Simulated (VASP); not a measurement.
# TlSnF3 (Pm-3m) in VASP: further runs

TlSnF3 is run at these levels: r2SCAN; tasks: single point.

All numbers are computed with VASP 6.6.1; they aren't measurements. Logs are shortened: lines on timing, memory, paths and dates and some standing lists are left out, and cuts for length are marked.

**1. The cell of the first run**

It takes space group Pm-3m (No. 221, cubic). The conventional cell has a = 4.743 Å, b = 4.743 Å, c = 4.743 Å, α = 90.00°, β = 90.00°, γ = 90.00°. Tl (site symmetry m-3m) has 12 F at 3.35 Å and 8 Sn at 4.11 Å within 4.4 Å. Within 3.1 Å of Sn (site symmetry m-3m) lie 6 F at 2.37 Å. Within 3.1 Å of F (site symmetry 4/mmm) lie 2 Sn at 2.37 Å.

**2. Single point, r2SCAN (21.33 Å³/atom)**

POSCAR

```
TlSnF3
1.0
    4.7425106711      0.0000000000      0.0000000000
    0.0000000000      4.7425106711      0.0000000000
    0.0000000000      0.0000000000      4.7425106711
Tl Sn F
1 1 3
Direct
    0.0000000000      0.0000000000      0.0000000000
    0.5000000000      0.5000000000      0.5000000000
    0.5000000000      0.5000000000      0.0000000000
    0.5000000000      0.0000000000      0.5000000000
    0.0000000000      0.5000000000      0.5000000000
```

INCAR.step1

```
SYSTEM = TlSnF3
  PREC = Accurate
  ENCUT = 660
  ISMEAR = 0
  SIGMA = 0.01
  LREAL = .FALSE.
  LASPH = .TRUE.
  NELM = 120
  NBANDS = 32
  GGA = PE
  ALGO = Normal
  EDIFF = 1E-5
  LWAVE = .TRUE.
  LCHARG = .FALSE.
  GGA_COMPAT = .FALSE.
```

INCAR.step2

```
SYSTEM = TlSnF3
  PREC = Accurate
  ENCUT = 660
  EDIFF = 1E-6
  ISMEAR = 0
  SIGMA = 0.01
  LREAL = .FALSE.
  LASPH = .TRUE.
  NELM = 120
  ALGO = Normal
  ISIF = 2
  LWAVE = .FALSE.
  LCHARG = .TRUE.
  METAGGA = R2SCAN
  LMIXTAU = .TRUE.
  LELF = .TRUE.
  LVHAR = .TRUE.
  NBANDS = 32
  ISTART = 1
  GGA_COMPAT = .FALSE.
```

KPOINTS

```
Automatic mesh
0
G
  4 4 4
  0 0 0
```

Potentials or basis: VASP PAW PBE potentials, release 64 (Tl_d, Sn_d, F).

Run with:

```console
cat potpaw_PBE.64/Tl_d/POTCAR potpaw_PBE.64/Sn_d/POTCAR potpaw_PBE.64/F/POTCAR > POTCAR
cp INCAR.step1 INCAR
mpirun -np 1 vasp_std > vasp.out
cp INCAR.step2 INCAR
mpirun -np 1 vasp_std > vasp.out
```

OUTCAR:

```text
SYSTEM = TlSnF3
   PREC = Accurate
   ENCUT = 660
   EDIFF = 1E-6
   ISMEAR = 0
   LREAL = .FALSE.
   LASPH = .TRUE.
   NELM = 120
   ISIF = 2
   METAGGA = R2SCAN
   ISTART = 1

 ion  position               nearest neighbor table
   1  0.000  0.000  0.000-
   2  0.500  0.500  0.500-   3 2.37   4 2.37   5 2.37   3 2.37   4 2.37   5 2.37
   3  0.500  0.500  0.000-   2 2.37   2 2.37
   4  0.500  0.000  0.500-   2 2.37   2 2.37
   5  0.000  0.500  0.500-   2 2.37   2 2.37

  LATTYP: Found a simple cubic cell.
 ALAT       =     4.7425106711

  Lattice vectors:

 A1 = (   4.7425106711,   0.0000000000,   0.0000000000)
 A2 = (   0.0000000000,   4.7425106711,   0.0000000000)
 A3 = (   0.0000000000,   0.0000000000,   4.7425106711)

Analysis of symmetry for initial positions (statically):
=====================================================================
 Subroutine PRICEL returns:
 Original cell was already a primitive cell.

 Routine SETGRP: Setting up the symmetry group for a
 simple cubic supercell.

 Subroutine GETGRP returns: Found 48 space group operations
 (whereof 48 operations were pure point group operations)
 out of a pool of 48 trial point group operations.

The static configuration has the point symmetry O_h .

Analysis of symmetry for dynamics (positions and initial velocities):
=====================================================================
 Subroutine PRICEL returns:
 Original cell was already a primitive cell.

 Routine SETGRP: Setting up the symmetry group for a
 simple cubic supercell.

 Subroutine GETGRP returns: Found 48 space group operations
 (whereof 48 operations were pure point group operations)
 out of a pool of 48 trial point group operations.

The dynamic configuration has the point symmetry O_h .

 Subroutine INISYM returns: Found 48 space group operations
 (whereof 48 operations are pure point group operations),
 and found     1 'primitive' translations

----------------------------------------------------------------------------------------

                                     Primitive cell

  volume of cell :     106.6657

  direct lattice vectors                    reciprocal lattice vectors
     4.742510671  0.000000000  0.000000000     0.210858777  0.000000000  0.000000000
     0.000000000  4.742510671  0.000000000     0.000000000  0.210858777  0.000000000
     0.000000000  0.000000000  4.742510671     0.000000000  0.000000000  0.210858777

  length of vectors
     4.742510671  4.742510671  4.742510671     0.210858777  0.210858777  0.210858777

  position of ions in fractional coordinates (direct lattice)
     0.000000000  0.000000000  0.000000000
     0.500000000  0.500000000  0.500000000
     0.500000000  0.500000000  0.000000000
     0.500000000  0.000000000  0.500000000
     0.000000000  0.500000000  0.500000000

  ion indices of the primitive-cell ions
   primitive index   ion index
                 1           1
                 2           2
                 3           3
                 4           4
                 5           5

----------------------------------------------------------------------------------------

 KPOINTS: Automatic mesh

Automatic generation of k-mesh.
 Grid dimensions read from file:
 generate k-points for:    4    4    4

 Generating k-lattice:

  Cartesian coordinates                     Fractional coordinates (reciprocal lattice)
     0.052714694  0.000000000  0.000000000     0.250000000  0.000000000  0.000000000
     0.000000000  0.052714694  0.000000000     0.000000000  0.250000000  0.000000000
     0.000000000  0.000000000  0.052714694     0.000000000  0.000000000  0.250000000

  Length of vectors
     0.052714694  0.052714694  0.052714694

  Shift w.r.t. Gamma in fractional coordinates (k-lattice)
     0.000000000  0.000000000  0.000000000

 Subroutine IBZKPT returns following result:
 ===========================================

 Found     10 irreducible k-points:

 Following reciprocal coordinates:
            Coordinates               Weight
  0.000000  0.000000  0.000000      1.000000
  0.250000  0.000000  0.000000      6.000000
  0.500000  0.000000  0.000000      3.000000
  0.250000  0.250000  0.000000     12.000000
  0.500000  0.250000  0.000000     12.000000
  0.500000  0.500000  0.000000      3.000000
  0.250000  0.250000  0.250000      8.000000
  0.500000  0.250000  0.250000     12.000000
  0.500000  0.500000  0.250000      6.000000
  0.500000  0.500000  0.500000      1.000000
   k-points           NKPTS =     10   k-points in BZ     NKDIM =     10   number of bands    NBANDS=     32
   number of dos      NEDOS =    301   number of ions     NIONS =      5
   total plane-waves  NPLWV =  64000
   dimension x,y,z NGX =    40 NGY =   40 NGZ =   40
   dimension x,y,z NGXF=    80 NGYF=   80 NGZF=   80
   ions per type =               1   1   3
   NGX,Y,Z   is equivalent  to a cutoff of  14.02, 14.02, 14.02 a.u.
   NGXF,Y,Z  is equivalent  to a cutoff of  28.04, 28.04, 28.04 a.u.
 SYSTEM =  TlSnF3
   PREC   = accura    normal or accurate (medium, high low for compatibility)
   ISTART =      1    job   : 0-new  1-cont  2-samecut
   ICHARG =      0    charge: 1-file 2-atom 10-const
   ISPIN  =      1    spin polarized calculation?
   LNONCOLLINEAR =      F non collinear calculations
   LSORBIT =      F    spin-orbit coupling
   LASPH  =      T    aspherical Exc in radial PAW
   ENCUT  =  660.0 eV  48.51 Ry    6.96 a.u.   9.93  9.93  9.93*2*pi/ulx,y,z
   NELM   =    120;   NELMIN=  2; NELMDL=  0     # of ELM steps
   EDIFF  = 0.1E-05   stopping-criterion for ELM
   LREAL  =      F    real-space projection
   EDIFFG = 0.1E-04   stopping-criterion for IOM
   NSW    =      0    number of steps for IOM
   IBRION =     -1    ionic relax: 0-MD 1-quasi-New 2-CG
   NFREE  =      0    steps in history (QN), initial steepest desc. (CG)
   ISIF   =      2    stress and relaxation
   ISYM   =      2    0-nonsym 1-usesym 2-fastsym
   POTIM  = 0.5000    time-step for ionic-motion
   TEBEG  =    0.0;   TEEND  =   0.0 temperature during run
   PSTRESS=    0.0 pullay stress
   NELECT =      48.0000    total number of electrons
   NUPDOWN=      -1.0000    fix difference up-down
   EMIN   =  10.00;   EMAX   =-10.00  energy-range for DOS
   EFERMI =   0.00;   METHOD = LEGACY
   ISMEAR =     0;   SIGMA  =   0.01  broadening in eV -4-tet -1-fermi 0-gaus
   EFERMI_NEDOS =   21; number of points for ismear=-14 and -15
   IALGO  =     38    algorithm
   IMIX   =      4    mixing-type and parameters
     AMIX     =   0.40;   BMIX     =  1.00
     AMIX_MAG =   1.60;   BMIX_MAG =  1.00
  volume/ion in A,a.u.               =      21.33       143.96
  Fermi-wavevector in a.u.,A,eV,Ry     =   1.254528  2.370714 21.413390  1.573840
  Thomas-Fermi vector in A             =   2.388328
   LORBIT       =      0    0 simple, 1 ext, 2 COOP (PROOUT), +10 PAW based schemes
   METAGGA = R2SCAN    functional components
   LHFCALC =     F    Hartree Fock is set to
   AEXX    =    0.0000 exact exchange contribution
   IVDW    =     0    specifies the selected vdW correction
   LEPSILON=     F    determine dielectric tensor
   LRPA    =     F    only Hartree local field effects (RPA)
 non-spin polarized calculation
 Gauss-broadening in eV      SIGMA  =   0.01
  energy-cutoff  :      660.00
  volume of cell :      106.67
 maximum number of plane-waves:      4130
 NGX is ok and might be reduce to    40
   NGX = 19   NGY = 19   NGZ = 19

 number of electron      48.0000037 magnetization

 Free energy of the ion-electron system (eV)
  ---------------------------------------------------
  ext. energy  EPLUGINS =         0.00000000
  ---------------------------------------------------
  free energy    TOTEN  =       -97.54506302 eV

  energy without entropy =      -97.54506302  energy(sigma->0) =      -97.54506302

 E-fermi :   3.8457     XC(G=0):  -9.2152

 val. band max:        3.7656844744   @ k =   0.5000   0.5000   0.5000
 cond. band min:       4.6542171595   @ k =   0.5000   0.5000   0.0000
 fundamental gap:      0.8885326850
 Fermi energy:         3.8457101731

 k-point     1 :       0.0000    0.0000    0.0000
  band No.  band energies     occupation
      1     -21.5423      2.00000
      2     -21.4933      2.00000
      3     -21.4933      2.00000
      4     -18.7716      2.00000
      5     -18.7716      2.00000
      6     -18.7716      2.00000
[... 24 lines left out ...]
     31      10.5921      0.00000
     32      10.5921      0.00000

 k-point     2 :       0.2500    0.0000    0.0000
  band No.  band energies     occupation
      1     -21.5275      2.00000
      2     -21.4927      2.00000
      3     -21.4401      2.00000
      4     -18.7728      2.00000
      5     -18.7728      2.00000
      6     -18.7716      2.00000
[... 24 lines left out ...]
     31      10.9954      0.00000
     32      12.0283      0.00000

 k-point     3 :       0.5000    0.0000    0.0000
  band No.  band energies     occupation
      1     -21.5229      2.00000
      2     -21.4921      2.00000
      3     -21.3720      2.00000
      4     -18.7741      2.00000
      5     -18.7741      2.00000
      6     -18.7715      2.00000
[... 24 lines left out ...]
     31      11.5222      0.00000
     32      13.5690      0.00000

 k-point     4 :       0.2500    0.2500    0.0000
  band No.  band energies     occupation
      1     -21.5116      2.00000
      2     -21.4460      2.00000
      3     -21.4344      2.00000
      4     -18.7741      2.00000
      5     -18.7728      2.00000
      6     -18.7728      2.00000
[... 24 lines left out ...]
     31      11.8067      0.00000
     32      13.1768      0.00000

 k-point     5 :       0.5000    0.2500    0.0000
  band No.  band energies     occupation
      1     -21.5086      2.00000
      2     -21.4394      2.00000
      3     -21.3710      2.00000
      4     -18.7754      2.00000
      5     -18.7740      2.00000
      6     -18.7728      2.00000
[... 24 lines left out ...]
     31      12.2658      0.00000
     32      13.4291      0.00000

 k-point     6 :       0.5000    0.5000    0.0000
  band No.  band energies     occupation
      1     -21.5064      2.00000
      2     -21.3699      2.00000
      3     -21.3699      2.00000
      4     -18.7989      2.00000
      5     -18.7767      2.00000
      6     -18.7740      2.00000
[... 24 lines left out ...]
     31      12.2085      0.00000
     32      12.9974      0.00000

 k-point     7 :       0.2500    0.2500    0.2500
  band No.  band energies     occupation
      1     -21.4563      2.00000
      2     -21.4338      2.00000
      3     -21.4338      2.00000
      4     -18.7741      2.00000
      5     -18.7741      2.00000
      6     -18.7741      2.00000
[... 24 lines left out ...]
     31      13.3035      0.00000
     32      13.3036      0.00000

 k-point     8 :       0.5000    0.2500    0.2500
  band No.  band energies     occupation
      1     -21.4478      2.00000
      2     -21.4333      2.00000
      3     -21.3702      2.00000
      4     -18.7753      2.00000
      5     -18.7753      2.00000
      6     -18.7740      2.00000
[... 24 lines left out ...]
     31      13.2326      0.00000
     32      13.3568      0.00000

 k-point     9 :       0.5000    0.5000    0.2500
  band No.  band energies     occupation
      1     -21.4400      2.00000
      2     -21.3695      2.00000
      3     -21.3695      2.00000
      4     -18.7989      2.00000
      5     -18.7766      2.00000
      6     -18.7753      2.00000
[... 24 lines left out ...]
     31      13.9771      0.00000
     32      14.0682      0.00000

 k-point    10 :       0.5000    0.5000    0.5000
  band No.  band energies     occupation
      1     -21.3690      2.00000
      2     -21.3690      2.00000
      3     -21.3690      2.00000
      4     -18.7989      2.00000
      5     -18.7989      2.00000
      6     -18.7766      2.00000
[... 24 lines left out ...]
     31      15.1677      0.00000
     32      15.1677      0.00000

------------------------ aborting loop because EDIFF is reached ----------------------------------------

  FORCE on cell =-STRESS in cart. coord.  units (eV):
  Direction    XX          YY          ZZ          XY          YZ          ZX
  --------------------------------------------------------------------------------------
  -------------------------------------------------------------------------------------
  Total       -1.6433925     -1.6433925     -1.6433925      0.0000000      0.0000000     -0.0000000
  in kB      -24.6846474    -24.6846474    -24.6846474      0.0000000      0.0000000     -0.0000000
  external PRESSURE =     -24.6846474 kB  Pullay stress =       0.0000000 kB

 VOLUME and BASIS-vectors are now :
 -----------------------------------------------------------------------------
  energy-cutoff  :      660.00
  volume of cell :      106.67
      direct lattice vectors                 reciprocal lattice vectors
     4.742510671  0.000000000  0.000000000     0.210858777  0.000000000  0.000000000
     0.000000000  4.742510671  0.000000000     0.000000000  0.210858777  0.000000000
     0.000000000  0.000000000  4.742510671     0.000000000  0.000000000  0.210858777

 POSITION                                       TOTAL-FORCE (eV/Angst)
 -----------------------------------------------------------------------------------
      0.00000      0.00000      0.00000         0.000000      0.000000      0.000000
      2.37126      2.37126      2.37126         0.000000      0.000000      0.000000
      2.37126      2.37126      0.00000         0.000000      0.000000      0.000000
      2.37126      0.00000      2.37126         0.000000      0.000000      0.000000
      0.00000      2.37126      2.37126         0.000000      0.000000      0.000000
 -----------------------------------------------------------------------------------
    total drift:                               -0.000000      0.000000     -0.000000

  FREE ENERGIE OF THE ION-ELECTRON SYSTEM (eV)
  ---------------------------------------------------
  free  energy   TOTEN  =       -97.5450630162 eV

  energy  without entropy=      -97.5450630162  energy(sigma->0) =      -97.54506302
```

Run time: 2 min. Hardware: 1 thread of Intel Xeon 8481C, shared host; peak memory 0.28 GiB.

What came out:

```
Free energy            : -97.5451 eV
Pressure               : -2.5 GPa
Band gap on the k mesh : 0.89 eV (least direct gap 2.04 eV)
```

Caveat: the PAW data sets were made with another functional, which shifts forces and pressure a little; spin-orbit coupling is left out, which moves the levels of the heavy elements.

**3. Single point, r2SCAN (18.92 Å³/atom)**

This run uses another cell than the first one, of 18.92 Å³/atom.

Edit POSCAR of step 2 so:

```diff
@@ -2,5 +2,5 @@
 1.0
-    4.7425106711      0.0000000000      0.0000000000
-    0.0000000000      4.7425106711      0.0000000000
-    0.0000000000      0.0000000000      4.7425106711
+    4.5563349849      0.0000000000      0.0000000000
+    0.0000000000      4.5563349849      0.0000000000
+    0.0000000000      0.0000000000      4.5563349849
 Tl Sn F
```

INCAR.step1

```
SYSTEM = TlSnF3
PREC = Accurate
ENCUT = 660
ISMEAR = 0
SIGMA = 0.01
LREAL = .False.
LASPH = .True.
NELM = 120
NBANDS = 32
GGA = PE
ALGO = Normal
EDIFF = 1E-5
LWAVE = .True.
LCHARG = .False.
GGA_COMPAT = .False.
```

INCAR.step2

```
SYSTEM = TlSnF3
PREC = Accurate
ENCUT = 660
EDIFF = 1E-6
ISMEAR = 0
SIGMA = 0.01
LREAL = .False.
LASPH = .True.
NELM = 120
ALGO = Normal
ISIF = 2
LWAVE = .False.
LCHARG = .False.
METAGGA = R2SCAN
LMIXTAU = .True.
NBANDS = 32
ISTART = 1
GGA_COMPAT = .False.
```

KPOINTS

```
regular mesh
0
Gamma
  4 4 4
  0 0 0
```

Potentials or basis: VASP PAW PBE potentials, release 64 (Tl_d, Sn_d, F).

Run with:

```console
cat potpaw_PBE.64/Tl_d/POTCAR potpaw_PBE.64/Sn_d/POTCAR potpaw_PBE.64/F/POTCAR > POTCAR
cp INCAR.step1 INCAR
mpirun -np 1 vasp_std > vasp.out
cp INCAR.step2 INCAR
mpirun -np 1 vasp_std > vasp.out
```

Run time: 93 s. Hardware: 1 thread of Intel Xeon 8481C, shared host; peak memory 0.28 GiB.

The run converged. Its results:

```yaml
Free_energy: -97.5031 eV
Pressure: 3.7 GPa
Band_gap_on_the_k_mesh: 0.12 eV (least direct gap 1.46 eV)
```

Levels at points of the mesh, in eV from the valence-band top:
```
           k point  band 22  band 23  band 24  band 25  band 26  band 27
(0.00, 0.00, 0.00)    -6.61    -6.61    -5.05     2.62     2.62     2.62
(0.50, 0.00, 0.00)    -6.59    -5.50    -3.09     0.63     2.57     2.57
(0.50, 0.50, 0.00)    -6.24    -5.55    -1.36     0.12     0.12     2.44
(0.50, 0.50, 0.50)    -6.25    -6.25     0.00     1.58     1.58     1.58
```

Caveat: the cell stands under pressure; the PAW data sets were made with another functional, which shifts forces and pressure a little; spin-orbit coupling is left out, which moves the levels of the heavy elements.
